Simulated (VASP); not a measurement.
Elastic constants (GPa) of a crystal from VASP with PBEsol GGA, VASP's PBE PAW potentials (set 64):

```json
[
 {"": "xx", "xx": "273.0", "yy": "156.0", "zz": "156.0", "yz": "0.0", "xz": "0.0", "xy": "0.0"},
 {"": "yy", "xx": "156.0", "yy": "273.0", "zz": "156.0", "yz": "0.0", "xz": "0.0", "xy": "0.0"},
 {"": "zz", "xx": "156.0", "yy": "156.0", "zz": "273.0", "yz": "0.0", "xz": "0.0", "xy": "0.0"},
 {"": "yz", "xx": "0.0", "yy": "0.0", "zz": "0.0", "yz": "103.0", "xz": "0.0", "xy": "0.0"},
 {"": "xz", "xx": "0.0", "yy": "0.0", "zz": "0.0", "yz": "0.0", "xz": "103.0", "xy": "0.0"},
 {"": "xy", "xx": "0.0", "yy": "0.0", "zz": "0.0", "yz": "0.0", "xz": "0.0", "xy": "103.0"}
]
```

Finite-difference elastic constants of metals are sensitive to mesh and smearing; shear constants can be off by tens of GPa.

### Question
Work out the Voigt, Reuss and Hill moduli, Young's modulus and Poisson's ratio.

### Answer
All eigenvalues are positive (smallest 103.0 GPa), so the crystal is elastically stable. K_V = (C11+C22+C33+2(C12+C13+C23))/9 = (819.0 + 2×468.0)/9 = 195.0 GPa; G_V = (819.0 − 468.0 + 3×309.0)/15 = 85.2 GPa. From the compliances, K_R = 195.0 GPa and G_R = 79.0 GPa. Hill: K = 195.0 GPa, G = 82.1 GPa, E = 9KG/(3K+G) = 216.0 GPa, ν = (3K−2G)/(2(3K+G)) = 0.315. K/G = 2.38, above Pugh's 1.75; universal anisotropy A^U = 0.39.

### Question
With a density of 5.11 g/cm³, what are the mean sound speeds?

### Answer
v_l = √((K+4G/3)/ρ) = 7.72 km/s and v_t = √(G/ρ) = 4.01 km/s. The crystal is CoSi2 (fluorite), cubic.

The compound is CoSi2 in the fluorite structure. It was relaxed first. The run is not spin-polarised, so no magnetic state was tried. The electron count is odd and the run is not spin-polarised, which forces a metal.
